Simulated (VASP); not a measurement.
# Ta2Ge with PBEsol: from relaxation to properties, part 4 of 5

What structure does Ta2Ge take at this level, and what are its properties? The cell is generated by rule, not measured, and may not be a known phase.

VASP 6.6.1, plane waves and PAW; the level of theory is named at each step.

Still holding for the runs below: The k-mesh is coarse for a metal.

So far. Step 6 (Total and projected DOS (PBEsol)): The finer mesh and the other smearing move the Fermi level by +0.01 eV from the 10×10×4 run, a small shift, which tests the Fermi level alone. Of the states within 0.3 eV of the Fermi level, the largest shares in the PAW spheres are Ta d 49 % and Ge p 6 %. The rest lies in smaller channels or between the spheres.

### Step 8. Volume scan with PBEsol, volume scale 0.94

This step: PBEsol; plane waves and PAW (Ta_pv, Ge_d); invented cell (VASP 6.6.1).

An equation of state needs energies on both sides of the minimum, all on one mesh and cutoff.

Input file INCAR:

```
SYSTEM = Ta2Ge
PREC = Accurate
ENCUT = 410
EDIFF = 1E-06
NELM = 100
ISMEAR = -1
SIGMA = 0.05
LREAL = .FALSE.
ALGO = Normal
GGA = PS
NBANDS = 24
LORBIT = 11
LWAVE = .FALSE.
LCHARG = .FALSE.
ISIF = 2
```

Input file POSCAR:

```
Ta2Ge
1.0
    2.6680276796      0.0000000000      0.0000000000
    0.0000000000      2.6680276796      0.0000000000
    0.0000000000      0.0000000000      7.7186398245
Ta Ge
2 1
Direct
    0.5000000000      0.5000000000      0.1720717401
    0.5000000000      0.5000000000      0.8279282599
    0.5000000000      0.5000000000      0.5000000000
```

Input file KPOINTS:

```
Automatic mesh
0
Gamma
10 10 4
0 0 0
```

Potentials, in the order of the species: Ta_pv and Ge_d (PBE family, release 64).

Run with:

```
$ mpirun -np 1 vasp_std
```

The log of the run:

```text
[... set-up lines as in an earlier step ...]
 entering main loop
       N       E                     dE             d eps       ncg     rms          rms(c)
DAV:   1     0.271796968401E+03    0.27180E+03   -0.17509E+04  3632   0.265E+03
DAV:   2    -0.366697324092E+01   -0.27546E+03   -0.26771E+03  3232   0.577E+02
DAV:   3    -0.276334173252E+02   -0.23966E+02   -0.23557E+02  3672   0.122E+02
DAV:   4    -0.282957547111E+02   -0.66234E+00   -0.65850E+00  3464   0.205E+01
DAV:   5    -0.283107837931E+02   -0.15029E-01   -0.15024E-01  3960   0.324E+00    0.195E+01
DAV:   6    -0.277137376775E+02    0.59705E+00   -0.75938E-01  3312   0.653E+00    0.991E+00
DAV:   7    -0.275386149657E+02    0.17512E+00   -0.53594E-01  3576   0.566E+00    0.655E-01
DAV:   8    -0.275348159485E+02    0.37990E-02   -0.25794E-02  3552   0.128E+00    0.245E-01
DAV:   9    -0.275345177054E+02    0.29824E-03   -0.16956E-03  3840   0.386E-01    0.764E-02
DAV:  10    -0.275345232175E+02   -0.55121E-05   -0.14679E-04  3864   0.110E-01    0.264E-02
DAV:  11    -0.275345192388E+02    0.39787E-05   -0.19320E-05  3800   0.397E-02    0.105E-02
DAV:  12    -0.275345186990E+02    0.53976E-06   -0.23342E-06  2944   0.979E-03
   1 F= -.27534519E+02 E0= -.27526457E+02  d E =-.161225E-01
```

It took 40 s on 1 MPI rank of Intel Xeon 6975P-C (Granite Rapids), shared host; peak memory 0.18 GiB.

From OUTCAR (step 8):

```text
   ENCUT  =  410.0 eV  30.13 Ry    5.49 a.u.   4.40  4.40 12.74*2*pi/ulx,y,z

   NELECT =      36.0000    total number of electrons

 E-fermi :   5.8030

 k-point     1 :       0.0000    0.0000    0.0000
  band No.  band energies     occupation
    ...
     14      -0.1371      2.00000
     15       2.7733      2.00000
     16       3.0110      2.00000
     17       3.5564      2.00000
     18       3.9410      2.00000
     19       8.6862      0.00000
     20       8.6862      0.00000
     21       9.8704      0.00000
     22      10.9045      0.00000
     23      10.9045      0.00000
    ...

  Total        3.1732639      3.1732639      3.7104635      0.0000000      0.0000000      0.0000000
  in kB       92.5327217     92.5327217    108.1975214      0.0000000      0.0000000      0.0000000
  external PRESSURE =      97.7543216 kB  Pullay stress =       0.0000000 kB

 POSITION                                       TOTAL-FORCE (eV/Angst)
 -----------------------------------------------------------------------------------
      1.33401      1.33401      1.32816        -0.000000      0.000000      0.002749
      1.33401      1.33401      6.39048         0.000000      0.000000     -0.002749
      1.33401      1.33401      3.85932         0.000000     -0.000000      0.000000
 -----------------------------------------------------------------------------------
    total drift:                                0.000000      0.000000      0.000000

  FREE ENERGIE OF THE ION-ELECTRON SYSTEM (eV)
  ---------------------------------------------------
  free  energy   TOTEN  =       -27.5345186990 eV

  energy  without entropy=      -27.5183961863  energy(sigma->0) =      -27.52645744

[... 4 parts as in an earlier step ...]

[... 12 further parts left out ...]
```

The scan keeps the cell's shape and the fractional positions fixed.

Numbers from this step:

- SCF cycles: 12
- bands: 24
- irreducible k-points: 63
- free energy (TOTEN): -27.53 eV
- energy at zero smearing: -27.53 eV
- Fermi energy: 5.803 eV
- pressure: 9.775 GPa

The pressure here is 9.78 GPa.

### Step 9. Volume scan with PBEsol, volume scale 0.96

INCAR is that of step 8.

Input file POSCAR:

```
Ta2Ge
1.0
    2.6868172260      0.0000000000      0.0000000000
    0.0000000000      2.6868172260      0.0000000000
    0.0000000000      0.0000000000      7.7729982339
Ta Ge
2 1
Direct
    0.5000000000      0.5000000000      0.1720717401
    0.5000000000      0.5000000000      0.8279282599
    0.5000000000      0.5000000000      0.5000000000
```

KPOINTS is that of step 8.

Run with:

```
$ mpirun -np 1 vasp_std
```

The log of the run:

```text
[... set-up lines as in an earlier step ...]
 entering main loop
       N       E                     dE             d eps       ncg     rms          rms(c)
DAV:   1     0.277006678782E+03    0.27701E+03   -0.17534E+04  3496   0.263E+03
DAV:   2    -0.286702035901E+01   -0.27987E+03   -0.27228E+03  3288   0.588E+02
DAV:   3    -0.276886828968E+02   -0.24822E+02   -0.24378E+02  3712   0.122E+02
DAV:   4    -0.283725544209E+02   -0.68387E+00   -0.68085E+00  3496   0.210E+01
DAV:   5    -0.283880747385E+02   -0.15520E-01   -0.15514E-01  3976   0.332E+00    0.188E+01
DAV:   6    -0.277737809032E+02    0.61429E+00   -0.81314E-01  3392   0.660E+00    0.947E+00
DAV:   7    -0.275973508024E+02    0.17643E+00   -0.54322E-01  3536   0.572E+00    0.686E-01
DAV:   8    -0.275940429899E+02    0.33078E-02   -0.28967E-02  3624   0.128E+00    0.284E-01
DAV:   9    -0.275934264959E+02    0.61649E-03   -0.24093E-03  3808   0.376E-01    0.124E-01
DAV:  10    -0.275933804852E+02    0.46011E-04   -0.45559E-04  3672   0.168E-01    0.353E-02
DAV:  11    -0.275933788308E+02    0.16544E-05   -0.31138E-05  3904   0.630E-02    0.143E-02
DAV:  12    -0.275933785489E+02    0.28185E-06   -0.16738E-06  2744   0.127E-02
   1 F= -.27593379E+02 E0= -.27585539E+02  d E =-.156781E-01
```

Run time: 41 s. Hardware: 1 MPI rank; peak memory 0.18 GiB.

Parts of OUTCAR (step 9):

```text
   ENCUT  =  410.0 eV  30.13 Ry    5.49 a.u.   4.44  4.44 12.83*2*pi/ulx,y,z

   NELECT =      36.0000    total number of electrons

 E-fermi :   5.6109

 k-point     1 :       0.0000    0.0000    0.0000
  band No.  band energies     occupation
    ...
     14      -0.2634      2.00000
     15       2.6373      2.00000
     16       2.9025      2.00000
     17       3.4336      2.00000
     18       3.7863      2.00000
     19       8.4478      0.00000
     20       8.4478      0.00000
     21       9.5957      0.00000
     22      10.6010      0.00000
     23      10.6010      0.00000
    ...

  Total        2.0673005      2.0673005      2.4094840      0.0000000     -0.0000000      0.0000000
  in kB       59.0268184     59.0268184     68.7970504      0.0000000     -0.0000000      0.0000000
  external PRESSURE =      62.2835624 kB  Pullay stress =       0.0000000 kB

 POSITION                                       TOTAL-FORCE (eV/Angst)
 -----------------------------------------------------------------------------------
      1.34341      1.34341      1.33751         0.000000     -0.000000      0.000943
      1.34341      1.34341      6.43548        -0.000000      0.000000     -0.000943
      1.34341      1.34341      3.88650         0.000000      0.000000      0.000000
 -----------------------------------------------------------------------------------
    total drift:                                0.000000      0.000000      0.000000

  FREE ENERGIE OF THE ION-ELECTRON SYSTEM (eV)
  ---------------------------------------------------
  free  energy   TOTEN  =       -27.5933785489 eV

  energy  without entropy=      -27.5777004510  energy(sigma->0) =      -27.58553950

[... 4 parts as in an earlier step ...]

[... 12 further parts left out ...]
```

Numbers from this step:

| Item | Value |
| --- | --- |
| free energy (TOTEN) | -27.59 eV |
| energy at zero smearing | -27.59 eV |
| Fermi energy | 5.611 eV |
| pressure | 6.228 GPa |

The pressure falls from 9.78 to 6.23 GPa.

The run ends at a pressure of 6.23 GPa, with forces up to 9.4e-4 eV/Å.

### Step 10. Volume scan with PBEsol, volume scale 0.98

INCAR is that of step 9.

Input file POSCAR:

```
Ta2Ge
1.0
    2.7053475855      0.0000000000      0.0000000000
    0.0000000000      2.7053475855      0.0000000000
    0.0000000000      0.0000000000      7.8266068123
Ta Ge
2 1
Direct
    0.5000000000      0.5000000000      0.1720717401
    0.5000000000      0.5000000000      0.8279282599
    0.5000000000      0.5000000000      0.5000000000
```

KPOINTS is that of step 9.

Run with:

```
$ mpirun -np 1 vasp_std
```

The log of the run:

```text
[... set-up lines as in an earlier step ...]
 entering main loop
       N       E                     dE             d eps       ncg     rms          rms(c)
DAV:   1     0.275269913411E+03    0.27527E+03   -0.17565E+04  3528   0.264E+03
DAV:   2    -0.311480437996E+01   -0.27838E+03   -0.27145E+03  3280   0.577E+02
DAV:   3    -0.277132292806E+02   -0.24598E+02   -0.24196E+02  3664   0.122E+02
DAV:   4    -0.284252268731E+02   -0.71200E+00   -0.70444E+00  3552   0.212E+01
[...]
DAV:  10    -0.276276493112E+02    0.64707E-04   -0.57249E-04  3712   0.187E-01    0.348E-02
DAV:  11    -0.276276475986E+02    0.17125E-05   -0.40564E-05  3976   0.676E-02    0.155E-02
DAV:  12    -0.276276471324E+02    0.46619E-06   -0.17060E-06  2720   0.118E-02
   1 F= -.27627647E+02 E0= -.27619968E+02  d E =-.153575E-01
```

Run time: 42 s. Hardware: 1 MPI rank; peak memory 0.18 GiB.

Parts of OUTCAR (step 10):

```text
  Total        1.0190469      1.0190469      1.1873623      0.0000000     -0.0000000      0.0000000
  in kB       28.5026410     28.5026410     33.2104056      0.0000000     -0.0000000      0.0000000
  external PRESSURE =      30.0718958 kB  Pullay stress =       0.0000000 kB

 POSITION                                       TOTAL-FORCE (eV/Angst)
 -----------------------------------------------------------------------------------
      1.35267      1.35267      1.34674        -0.000000     -0.000000     -0.000741
      1.35267      1.35267      6.47987         0.000000     -0.000000      0.000741
      1.35267      1.35267      3.91330         0.000000      0.000000     -0.000000
 -----------------------------------------------------------------------------------
    total drift:                                0.000000      0.000000      0.000000

  FREE ENERGIE OF THE ION-ELECTRON SYSTEM (eV)
  ---------------------------------------------------
  free  energy   TOTEN  =       -27.6276471324 eV

  energy  without entropy=      -27.6122896691  energy(sigma->0) =      -27.61996840

[... 1 part as in an earlier step ...]

[... 2 further parts left out ...]
[key lines of the parts left out:]
E-fermi :   5.4258
```

The pressure falls from 6.23 to 3.01 GPa.

The run ends at a pressure of 3.01 GPa, with forces up to 7.4e-4 eV/Å.

### Step 11. Volume scan with PBEsol, volume scale 1

INCAR is that of step 10.

Input file POSCAR:

```
Ta2Ge
1.0
    2.7236275156      0.0000000000      0.0000000000
    0.0000000000      2.7236275156      0.0000000000
    0.0000000000      0.0000000000      7.8794908950
Ta Ge
2 1
Direct
    0.5000000000      0.5000000000      0.1720717401
    0.5000000000      0.5000000000      0.8279282599
    0.5000000000      0.5000000000      0.5000000000
```

KPOINTS is that of step 10.

Run with:

```
$ mpirun -np 1 vasp_std
```

The log of the run:

```text
[... set-up lines as in an earlier step ...]
 entering main loop
       N       E                     dE             d eps       ncg     rms          rms(c)
[... 12 cycles as in an earlier step ...]
   1 F= -.27639536E+02 E0= -.27631947E+02  d E =-.151780E-01
```

Wall time 41 s (1 MPI rank); peak memory 0.18 GiB.

Parts of OUTCAR (step 11):

```text
[... 6 parts as in an earlier step ...]

[... 1 further part left out ...]
[key lines of the parts left out:]
E-fermi :   5.2476
```

The pressure falls from 3.01 to 0.10 GPa.

The run ends at a pressure of 0.10 GPa, with forces up to 0.0031 eV/Å.

### Step 12. Volume scan with PBEsol, volume scale 1.02

INCAR is that of step 11.

Input file POSCAR:

```
Ta2Ge
1.0
    2.7416653096      0.0000000000      0.0000000000
    0.0000000000      2.7416653096      0.0000000000
    0.0000000000      0.0000000000      7.9316744747
Ta Ge
2 1
Direct
    0.5000000000      0.5000000000      0.1720717401
    0.5000000000      0.5000000000      0.8279282599
    0.5000000000      0.5000000000      0.5000000000
```

KPOINTS is that of step 11.

Run with:

```
$ mpirun -np 1 vasp_std
```

The log of the run:

```text
[... set-up lines as in an earlier step ...]
 entering main loop
       N       E                     dE             d eps       ncg     rms          rms(c)
DAV:   1     0.275847386951E+03    0.27585E+03   -0.17627E+04  3504   0.260E+03
DAV:   2    -0.353932850456E+01   -0.27939E+03   -0.27206E+03  3304   0.582E+02
DAV:   3    -0.277039161753E+02   -0.24165E+02   -0.23745E+02  3576   0.120E+02
DAV:   4    -0.284719982453E+02   -0.76808E+00   -0.76207E+00  3640   0.218E+01
[...]
DAV:  11    -0.276312607343E+02   -0.25470E-06   -0.45620E-05  3896   0.617E-02    0.184E-02
DAV:  12    -0.276312596823E+02    0.10520E-05   -0.36625E-06  3280   0.199E-02    0.253E-03
DAV:  13    -0.276312595921E+02    0.90157E-07   -0.49123E-07  2208   0.964E-03
   1 F= -.27631260E+02 E0= -.27623692E+02  d E =-.151355E-01
```

It took 36 s on 1 MPI rank; peak memory 0.19 GiB.

OUTCAR, selected parts (step 12):

```text
  Total       -0.9335487     -0.9335487     -1.0661184      0.0000000     -0.0000000      0.0000000
  in kB      -25.0872938    -25.0872938    -28.6498440      0.0000000     -0.0000000      0.0000000
  external PRESSURE =     -26.2748105 kB  Pullay stress =       0.0000000 kB

 POSITION                                       TOTAL-FORCE (eV/Angst)
 -----------------------------------------------------------------------------------
      1.37083      1.37083      1.36482         0.000000      0.000000     -0.006589
      1.37083      1.37083      6.56686        -0.000000      0.000000      0.006589
      1.37083      1.37083      3.96584         0.000000      0.000000      0.000000
 -----------------------------------------------------------------------------------
    total drift:                                0.000000      0.000000      0.000000

  FREE ENERGIE OF THE ION-ELECTRON SYSTEM (eV)
  ---------------------------------------------------
  free  energy   TOTEN  =       -27.6312595921 eV

  energy  without entropy=      -27.6161240651  energy(sigma->0) =      -27.62369183

[... 1 part as in an earlier step ...]

[... 2 further parts left out ...]
[key lines of the parts left out:]
E-fermi :   5.0760
```

The pressure falls from 0.10 to -2.63 GPa, so it vanishes between these two volumes.

### Step 13. Volume scan with PBEsol, volume scale 1.04

INCAR is that of step 12.

Input file POSCAR:

```
Ta2Ge
1.0
    2.7594688299      0.0000000000      0.0000000000
    0.0000000000      2.7594688299      0.0000000000
    0.0000000000      0.0000000000      7.9831802976
Ta Ge
2 1
Direct
    0.5000000000      0.5000000000      0.1720717401
    0.5000000000      0.5000000000      0.8279282599
    0.5000000000      0.5000000000      0.5000000000
```

KPOINTS is that of step 12.

Run with:

```
$ mpirun -np 1 vasp_std
```

The log of the run:

```text
[... set-up lines as in an earlier step ...]
 entering main loop
       N       E                     dE             d eps       ncg     rms          rms(c)
DAV:   1     0.280037807679E+03    0.28004E+03   -0.17456E+04  3464   0.258E+03
DAV:   2    -0.294740809321E+01   -0.28299E+03   -0.27629E+03  3328   0.585E+02
DAV:   3    -0.277275806635E+02   -0.24780E+02   -0.24354E+02  3664   0.121E+02
DAV:   4    -0.284685062429E+02   -0.74093E+00   -0.73618E+00  3560   0.217E+01
[...]
DAV:  11    -0.276047340108E+02   -0.47929E-06   -0.52053E-05  3912   0.614E-02    0.190E-02
DAV:  12    -0.276047329236E+02    0.10872E-05   -0.44866E-06  3680   0.219E-02    0.258E-03
DAV:  13    -0.276047328110E+02    0.11266E-06   -0.43054E-07  2176   0.845E-03
   1 F= -.27604733E+02 E0= -.27597123E+02  d E =-.152188E-01
```

It took 43 s on 1 MPI rank; peak memory 0.19 GiB.

[end of part 4 of 5]

[Lines on the potential files, build, host, timing and source positions are cut from VASP's logs without a mark.]

[Logs are printed without paths, hosts, clocks, repeated set-up lines and the standing remarks that a program may print on its own settings, such as how far it seeks lower states.]

[Hosts, paths, dates, database ids (printed as entryN), source tags and the programs' standing remarks are cut or masked in the printed files.]

[A measured line is paired with the nearest computed mode of its activity, which favours agreement.]

[In band tables of VASP the shares of atoms and orbitals are scaled to a sum of 1 inside the atoms' spheres.]
